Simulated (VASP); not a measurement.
```
CELL_PARAMETERS angstrom
      0.00000     2.50506     2.46541
      2.49123     0.00000     2.46541
      2.49123     2.50506     0.00000
ATOMIC_POSITIONS crystal
  Hf 0.00000 0.00000 0.00000
  O  0.25000 0.25000 0.25000
  O  0.73936 0.76064 0.76064
```

The base run (VASP): PBE GGA, plane waves, VASP's PBE PAW potentials (set 64). Numerical set-up: 520 eV cut-off, 7×7×7 Γ-centred mesh, Gaussian smearing of 0.050 eV, potentials Hf_pv O.

One setting is varied; ΔE counts from the most expensive setting. The base run took about 30 core-seconds. The timings are rough (shared machines, no repeats); factors under 2 mean little.

Pressures at a finite cut-off, here 520 eV, hold a Pulay part, which wasn't tested here.

```tsv
setting	cost over the base run	electronic steps	ΔE (meV/atom)	pressure (GPa)
KPOINTS 1×1×1 Γ-centred mesh	about 1/10	14	-263.5	-16.56
KPOINTS 3×3×3 Γ-centred mesh	about 1/6	14	3.0	17.00
KPOINTS 6×6×6 Γ-centred mesh	within a factor of 2	13	0.0	17.04
base run	reference	13	0.0	17.04
KPOINTS 8×8×8 Γ-centred mesh	within a factor of 2	13	0.0	17.04
KPOINTS 9×9×9 Γ-centred mesh	within a factor of 2	13	0.0	17.04
KPOINTS 13×13×13 Γ-centred mesh	about 6 times	13	0.0	17.04
```

Left out are runs that failed, have no time on record or changed the cell.

The compound is HfO2 in the fluorite structure, the high-temperature cubic form, which is unstable at 0 K; the monoclinic form is the stable one. The cell was not relaxed at this level, it is distorted from the ideal structure.
